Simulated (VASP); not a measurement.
VASP ran on this input.

POSCAR:
```
NiSb
5.161290
  0.3847186237  -0.6663522355   0.0028853897
  0.3847186237   0.6663522355   0.0028853897
  0.0074999994   0.0000000000   0.9999999178
Ni Sb
2 2
Cartesian
  0.0037499997   0.0000000000   0.4999999589
  0.0000000000   0.0000000000   0.0000000000
  0.3865936235   0.2221178561   0.2528853691
  0.3903436232  -0.2221178561   0.7528853280
```

### INCAR
```
# general
SYSTEM =NiSb
PREC   =Accurate
ENCUT  =480
LREAL  =.FALSE.
LASPH  =.TRUE.

# electronic loop
EDIFF  =1E-7
NELM   =100
ALGO   =Normal
LMAXMIX=4

# smearing
ISMEAR =1
SIGMA  =0.1

# functional
GGA    =PE

# ions
ISIF   =2

# output
LWAVE  =.FALSE.
LCHARG =.FALSE.
```

File KPOINTS:
```
Automatic mesh
0
Gamma
 8 8 6
```

POTCAR, in this order: Ni Sb (PBE.64 set). Program: vasp_std.

Write an equivalent input for the unnamed code.

One equivalent input (not run):
Unnamed-code input:
```yaml
crystal:
  lattice:
    - [1.9856444, -3.4392371, 0.0148923]
    - [1.9856444, 3.4392371, 0.0148923]
    - [0.0387097, 0.0000000, 5.1612896]
  atoms:
    - { symbol: Ni, position: [0.0000000, 0.0000000, 0.5000000] }
    - { symbol: Ni, position: [0.0000000, 0.0000000, 0.0000000] }
    - { symbol: Sb, position: [0.3333330, 0.6666670, 0.2500000] }
    - { symbol: Sb, position: [0.6666670, 0.3333330, 0.7500000] }
kpoints:
  mp_grid: { grid: [8, 8, 6] }
hamiltonian:
  xc: pbe
  pseudopotentials: { kind: paw }
scf:
  occupations: { method: methfessel_paxton, width: 0.1 }
  max_iter: 100
output: { forces: true, stress: true, eigenvalues: true }
```
The two are equivalent in intent, not identical: each code has its own PAW files, so the cut-off isn't converted (ENCUT is set for VASP's; basis.ecutwfc is left out, and the unnamed code then takes the one that its files recommend); the unnamed code stops its SCF on the density residual and VASP on the energy change (EDIFF).

The compound is NiSb in the NiAs type structure. This cell was strained or had an atom moved on purpose.
